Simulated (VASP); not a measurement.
# Adsorption of Cl2 on Si(100), buckled dimers, part 3 of 10

Does Cl2 stick to Si(100), buckled dimers, and does it stay whole? The molecule starts over a lower dimer atom site, upright.

VASP 6.6.1, plane waves and PAW; the level of theory is named at each step.

So far. Step 2 (Relaxing the slab): The run ended after 20 ionic steps, 1.102 eV below its first step, once the forces on the free atoms met EDIFFG = -0.03.

## 3. Vacuum level and density of states (continued)

Level of this step: PBE with D3(BJ); plane waves and PAW (Si, H) (VASP).

Valence density in the cb plane at fractional x = 0.000, with atoms of Si and H within 0.2 Å of it. It is the smooth field of the valence electrons, not physical close to the nuclei.

Ten steps, logarithmic in the rise over the least value, from '0' (-0.1 e/Å³) to '9' (1.4 e/Å³), each cell a mean:
```
44444444444444444456787567765544455677667655
44444444444444444456898776655445556778776654
44444444444444444457998766555455567788766544
44444444444444444456887655544555677777765444
44444444444444444455666554444556775467655444
44444444444444444455666554444556775467655444
44444444444444444456887655544555677777765444
44444444444444444457998766555455567788766544
44444444444444444456898776655445556778776654
44444444444444444456787567765544455677667655
44444444444444444455777257765544455676357765
44444444444444444456788767665545556777667765
44444444444444444457998776655555567788777655
44444444444444444457998765555556677887766555
44444444444444444456776555444556766777655554
44444444444444444455666554444556760577655544
44444444444444444456776655444556766777665554
44444444444444444457998765555556677787766555
44444444444444444457998776655555567788777655
44444444444444444456788767665545556777667765
44444444444444444455676157765544455676257765
```
Columns run along c (16.0 Å, from fractional 0.00 to 0.59 of the cell), rows up along b (7.7 Å). Atoms in or near the plane, at fractional coordinates: Si at (0.32, 0.00), Si at (0.32, 0.50), Si at (0.46, 0.25), Si at (0.47, 0.75), Si at (0.52, 0.01), Si at (0.52, 0.49), H at (0.28, 0.14), H at (0.28, 0.86), H at (0.28, 0.64), H at (0.28, 0.36).

ELF in the cb plane at fractional x = 0.000, with atoms of Si and H within 0.2 Å of it. It is the smooth field of the valence electrons, not physical close to the nuclei.

Ten even steps from '0' (0.00) to '9' (1.00), each cell a mean:
```
00000000000000000035776224641000013677535642
00000000000000002379999734431000125799865531
00000000000000005699999853210001345799975320
00000000000000021279999631000013553588863100
00000000000000000013443100000014652146642000
00000000000000000023453200000014652146642000
00000000000000002379999631000013453588863100
00000000000000005699999853210001245799975321
00000000000000001379999634431000124789865531
00000000000000000025676214641000013576434642
00000000000000000013553115641000013563114653
00000000000000000157998524531000125786325642
00000000000000004589999844320001247898644431
00000000000000004489999842100013446898643210
00000000000000010136776410000025532477411000
00000000000000000012332100000125530255310000
00000000000000000146887410000025532577421000
00000000000000005589999842100013446898643210
00000000000000003589999844320001247898644431
00000000000000000147898524531000125786324642
00000000000000000013553015641000013563114653
```
Columns run along c (16.0 Å, from fractional 0.00 to 0.59 of the cell), rows up along b (7.7 Å). Atoms in or near the plane, at fractional coordinates: Si at (0.32, 0.00), Si at (0.32, 0.50), Si at (0.46, 0.25), Si at (0.47, 0.75), Si at (0.52, 0.01), Si at (0.52, 0.49), H at (0.28, 0.14), H at (0.28, 0.86), H at (0.28, 0.64), H at (0.28, 0.36).

Electrostatic potential energy in the cb plane at fractional x = 0.000, with atoms of Si and H within 0.2 Å of it. With pseudopotentials it is smooth inside the atoms' cores, unlike the true potential.

Ten even steps from '0' (-76 eV) to '9' (3 eV), each cell a mean:
```
99999999999999999999972005899999999973015899
99999999999999999999886457999999999987668999
99999999999999999999768889999999988788889999
99999999999999999999779999999999973258999999
99999999999999999999999999999999840016999999
99999999999999999999999999999999840016999999
99999999999999999999779999999999973258999999
99999999999999999999768889999999988888889999
99999999999999999999886457999999999987568999
99999999999999999999971005899999999973015899
99999999999999999999971004899999999971004899
99999999999999999999984126899999999973015899
99999999999999999999778778999999998887668999
99999999999999999999679999999999875688889999
99999999999999999999889999999999720168999999
99999999999999999999999999999998600048999999
99999999999999999999889999999999720168999999
99999999999999999999778999999999875688889999
99999999999999999999777778999999998887568999
99999999999999999999984126899999999973015899
99999999999999999999971004899999999971003899
```
Columns run along c (16.0 Å, from fractional 0.00 to 0.59 of the cell; values clipped at the 3rd and 97th percentile), rows up along b (7.7 Å). Atoms in or near the plane, at fractional coordinates: Si at (0.32, 0.00), Si at (0.32, 0.50), Si at (0.46, 0.25), Si at (0.47, 0.75), Si at (0.52, 0.01), Si at (0.52, 0.49), H at (0.28, 0.14), H at (0.28, 0.86), H at (0.28, 0.64), H at (0.28, 0.36).

The map of layer states is cut here 0.5 eV above the Fermi level, so it leaves out the states above that.

The vacuum level lies 5.14 eV above the highest filled level at the upper face; the two faces differ by 0.09 eV, the step that the slab's dipole of 0.028 e·Å makes.

VASP counts the dipole in electrons times Å, so a positive number points the physical dipole along −c.

The program found no field-free point at its default tolerance, but its printed level agrees with the flat part of the planar average.

## 4. The free molecule

This step: PBE with D3(BJ); plane waves and PAW (Cl) (VASP 6.6.1).

System of this step: Cl2. The cell holds 2 atoms: 2 Cl. Cell: a = 11.000 Å, b = 11.500 Å, c = 15.000 Å, α = 90.0°, β = 90.0°, γ = 90.0°. Vacuum lies along a, b and c.

The adsorption energy needs the molecule on its own, relaxed in a large box with the same cutoff and functional.

Contents of INCAR:

```
SYSTEM = Cl
PREC = Normal
ENCUT = 300
EDIFF = 1E-05
NELM = 120
ISMEAR = 0
SIGMA = 0.01
LREAL = Auto
ALGO = Fast
GGA = PE
IVDW = 12
NBANDS = 13
LORBIT = 11
LWAVE = .FALSE.
LCHARG = .FALSE.
NCORE = 8
IBRION = 2
NSW = 40
ISIF = 2
EDIFFG = -0.03
POTIM = 0.4
MAXMIX = 40
ISYM = 0
```

Contents of POSCAR:

```
Cl
1.0
   11.0000000000      0.0000000000      0.0000000000
    0.0000000000     11.5000000000      0.0000000000
    0.0000000000      0.0000000000     15.0000000000
Cl
2
Direct
    0.5000000000      0.5000000000      0.4328305900
    0.5000000000      0.5000000000      0.5671694100
```

Contents of KPOINTS:

```
Automatic mesh
0
Gamma
1 1 1
0 0 0
```

Potentials, in the order of the species: Cl (PBE family, release 64).

Launch:

```sh
$ mpirun -np 8 vasp_gam
```

What it wrote:

```text
[banner, memory and clock lines left out]
running    8 mpi-ranks, on    1 nodes
 distrk:  each k-point on    8 cores,    1 groups
 distr:  one band on    8 cores,    1 groups

 POSCAR found type information on POSCAR Cl
 POSCAR found :  1 types and       2 ions
 [... a notice as in an earlier step ...]

|                                                                             |
|               ----> ADVICE to this user running VASP <----                  |
|                                                                             |
|     You have a (more or less) 'small supercell' and for smaller cells       |
|     it is recommended to use the reciprocal-space projection scheme!        |
|     The real-space optimization is not efficient for small cells and it     |
|     is also less accurate ...                                               |
|     Therefore, set LREAL=.FALSE. in the INCAR file.                         |
|                                                                             |

 LDA part: xc-table for (Slater+PW92), standard interpolation
 POSCAR, INCAR and KPOINTS ok, starting setup
 FFT: planning ... GRIDC
 FFT: planning ... GRID_SOFT
 FFT: planning ... GRID
 WAVECAR not read
 entering main loop
       N       E                     dE             d eps       ncg     rms          rms(c)
DAV:   1     0.863579584574E+02    0.86358E+02   -0.24985E+03    42   0.348E+02
DAV:   2     0.951740335786E+01   -0.76841E+02   -0.76312E+02    52   0.925E+01
DAV:   3    -0.343698548730E+01   -0.12954E+02   -0.12936E+02    36   0.482E+01
DAV:   4    -0.386435272381E+01   -0.42737E+00   -0.42730E+00    26   0.987E+00
DAV:   5    -0.387402980437E+01   -0.96771E-02   -0.96770E-02    44   0.137E+00    0.105E+01
RMM:   6    -0.364542576834E+01    0.22860E+00   -0.12892E-01    26   0.225E+00    0.642E+00
RMM:   7    -0.356090787416E+01    0.84518E-01   -0.33375E-01    26   0.371E+00    0.418E-01
RMM:   8    -0.356107309668E+01   -0.16522E-03   -0.36658E-02    26   0.148E+00    0.146E-01
RMM:   9    -0.356158800713E+01   -0.51491E-03   -0.65603E-03    27   0.535E-01    0.948E-02
RMM:  10    -0.356252144637E+01   -0.93344E-03   -0.88730E-04    28   0.184E-01    0.406E-02
RMM:  11    -0.356323979796E+01   -0.71835E-03   -0.15565E-04    26   0.847E-02    0.167E-02
RMM:  12    -0.356392356983E+01   -0.68377E-03   -0.79345E-05    25   0.519E-02    0.582E-03
RMM:  13    -0.356433316854E+01   -0.40960E-03   -0.62360E-05    24   0.363E-02    0.147E-02
RMM:  14    -0.356477673727E+01   -0.44357E-03   -0.83736E-05    24   0.412E-02    0.106E-02
RMM:  15    -0.356477371769E+01    0.30196E-05   -0.17759E-05    21   0.193E-02
   1 F= -.35932158E+01 E0= -.35932158E+01  d E =-.359322E+01
 curvature:   0.00 expect dE= 0.000E+00 dE for cont linesearch  0.000E+00
 trial: gam= 0.00000 g(F)=  0.115E-01 g(S)=  0.000E+00 ort = 0.000E+00 (trialstep = 0.100E+01)
 search vector abs. value=  0.115E-01
 bond charge predicted
       N       E                     dE             d eps       ncg     rms          rms(c)
DAV:   1    -0.356561206259E+01   -0.83533E-03   -0.97609E-01    26   0.490E+00    0.155E+00
RMM:   2    -0.356960579514E+01   -0.39937E-02   -0.62672E-02    26   0.157E+00    0.733E-01
RMM:   3    -0.356579969203E+01    0.38061E-02   -0.93538E-03    26   0.669E-01    0.378E-01
RMM:   4    -0.356896872020E+01   -0.31690E-02   -0.16348E-02    26   0.711E-01    0.144E-01
RMM:   5    -0.356819106055E+01    0.77766E-03   -0.13669E-03    26   0.278E-01    0.710E-02
RMM:   6    -0.356823688165E+01   -0.45821E-04   -0.10013E-03    26   0.169E-01    0.285E-02
RMM:   7    -0.356838010470E+01   -0.14322E-03   -0.97604E-05    24   0.731E-02    0.307E-02
RMM:   8    -0.356840665252E+01   -0.26548E-04   -0.16706E-05    20   0.310E-02    0.160E-02
RMM:   9    -0.356843527404E+01   -0.28622E-04   -0.12449E-05    19   0.197E-02    0.408E-03
RMM:  10    -0.356843996480E+01   -0.46908E-05   -0.24312E-06    19   0.106E-02
   2 F= -.35969205E+01 E0= -.35969205E+01  d E =-.370469E-02
 trial-energy change:   -0.003705  1 .order   -0.003456   -0.011456    0.004544
 step:   0.7342(harm=  0.7160)  dis= 0.01092  next Energy=    -3.597520 (dE=-0.430E-02)
 bond charge predicted
       N       E                     dE             d eps       ncg     rms          rms(c)
DAV:   1    -0.356889990208E+01   -0.46463E-03   -0.68722E-02    26   0.130E+00    0.403E-01
RMM:   2    -0.356905217983E+01   -0.15228E-03   -0.16952E-03    26   0.296E-01    0.715E-02
RMM:   3    -0.356906250144E+01   -0.10322E-04   -0.24052E-04    26   0.114E-01    0.196E-02
RMM:   4    -0.356908804166E+01   -0.25540E-04   -0.56658E-05    21   0.460E-02    0.119E-02
RMM:   5    -0.356909053458E+01   -0.24929E-05   -0.16059E-05    20   0.229E-02
   3 F= -.35975612E+01 E0= -.35975612E+01  d E =-.434533E-02
 curvature:  -0.36 expect dE=-0.177E-06 dE for cont linesearch -0.177E-06
 trial: gam=-0.00653 g(F)=  0.496E-06 g(S)=  0.000E+00 ort = 0.754E-04 (trialstep = 0.947E+00)
 search vector abs. value=  0.145E-09
 reached required accuracy - stopping structural energy minimisation
```

Wall time 4.6 s (8 MPI ranks of Intel Xeon Platinum 8259CL at 2.50GHz (Skylake/Cascade Lake), shared host); peak memory 1.2 GiB.

From OUTCAR (step 4):

```text
 Found      1 irreducible k-points:

   k-points           NKPTS =      1   k-points in BZ     NKDIM =      1   number of bands    NBANDS=     13

   dimension x,y,z NGX =    48 NGY =   50 NGZ =   64
   dimension x,y,z NGXF=    96 NGYF=  100 NGZF=  128

   ENCUT  =  300.0 eV  22.05 Ry    4.70 a.u.  15.53 16.24 21.18*2*pi/ulx,y,z

   NELECT =      14.0000    total number of electrons

 Edisp (eV)   -0.02848

 E-fermi :  -7.0456

 k-point     1 :       0.0000    0.0000    0.0000
  band No.  band energies     occupation
    ...
      3     -11.7909      2.00000
      4      -9.7588      2.00000
      5      -9.7587      2.00000
      6      -7.0939      2.00000
      7      -7.0938      2.00000
      8      -4.0714      0.00000
      9      -0.3392      0.00000
     10       0.4721      0.00000
     11       0.4874      0.00000
     12       0.8869      0.00000
    ...

 Edisp (eV)   -0.02847

  Total      -0.17681    -0.17080    -0.12238    -0.00000     0.00000    -0.00000
  in kB      -0.14929    -0.14422    -0.10333    -0.00000     0.00000    -0.00000
  external pressure =       -0.13 kB  Pullay stress =        0.00 kB

  energy-cutoff  :      300.00
  volume of cell :     1897.50
      direct lattice vectors                 reciprocal lattice vectors
    11.000000000  0.000000000  0.000000000     0.090909091  0.000000000  0.000000000
     0.000000000 11.500000000  0.000000000     0.000000000  0.086956522  0.000000000
     0.000000000  0.000000000 15.000000000     0.000000000  0.000000000  0.066666667

 POSITION                                       TOTAL-FORCE (eV/Angst)
 -----------------------------------------------------------------------------------
      5.50000      5.75000      6.50338         0.000000      0.000017      0.002534
      5.50000      5.75000      8.49662        -0.000000     -0.000017     -0.002534
 -----------------------------------------------------------------------------------
    total drift:                                0.000010      0.000016      0.000007

  FREE ENERGIE OF THE ION-ELECTRON SYSTEM (eV)
  ---------------------------------------------------
  free  energy   TOTEN  =        -3.5975611590 eV

  energy  without entropy=       -3.5975611590  energy(sigma->0) =       -3.59756116

 total charge
# of ion       s       p       d       tot
------------------------------------------
    1        1.614   3.397   0.000   5.011
    2        1.614   3.397   0.000   5.011
--------------------------------------------------
tot          3.229   6.793   0.000  10.022

[... 1 part as in an earlier step ...]

[... 3 further parts left out ...]
```

Step by step:

```csv
step,energy less that of the first step (eV),largest force (eV/Å)
1,0.0000,0.3853
2,-0.0037,0.1528
3,-0.0043,0.0025
```

The atoms that moved most (Å):

```csv
atom,dx,dy,dz,length
Cl1,0.000,0.000,0.011,0.011
Cl2,0.000,0.000,-0.011,0.011
```

Final coordinates:

```xyz
2
Lattice="11.0000 0.0000 0.0000 0.0000 11.5000 0.0000 0.0000 0.0000 15.0000" Properties=species:S:1:pos:R:3
Cl    5.5000    5.7500    6.5034
Cl    5.5000    5.7500    8.4966
```

Numbers from this step:

```
electronic cycles                                     : 30
electrons                                             : 14
free energy (TOTEN)                                   : -3.598 eV
gap between the highest filled and lowest empty level : 3.022 eV
```

The run ended after 3 ionic steps, 0.004 eV below its first step, once the forces on the free atoms met EDIFFG = -0.03.

Energy at zero smearing: -3.59756 eV.

(Part 3 of 10 ends here.)

[Lines on the potential files, build, host, timing and source positions are cut from VASP's logs without a mark.]

[Logs are printed without paths, hosts, clocks, repeated set-up lines and the standing remarks that a program may print on its own settings, such as how far it seeks lower states.]

[Hosts, paths, dates, database ids (printed as entryN), source tags and the programs' standing remarks are cut or masked in the printed files.]

[Runs that stopped without an error message from VASP are left out.]

[In band tables of VASP the shares of atoms and orbitals are scaled to a sum of 1 inside the atoms' spheres.]
